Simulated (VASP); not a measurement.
Method: PBE GGA, VASP's PBE PAW potentials (set 64) (plane waves; VASP 6.6.1).

Gaps are without spin-orbit coupling.

```json
{
  "volume_per_atom": "23.54 Å^3/atom",
  "band gap (over mesh and band path)": "1.50 eV",
  "smallest direct gap (over mesh and band path)": "1.77 eV",
  "hill_bulk_modulus": "67.5 GPa",
  "hill_shear_modulus": "39.9 GPa"
}
```

Which relaxed crystal gives these values?
A. ZrO2, Fm-3m (225)
B. AlAs, F-43m (216)
C. ZrS2, P-3m1 (164)
D. CdSe, F-43m (216)

B, AlAs, F-43m (216)
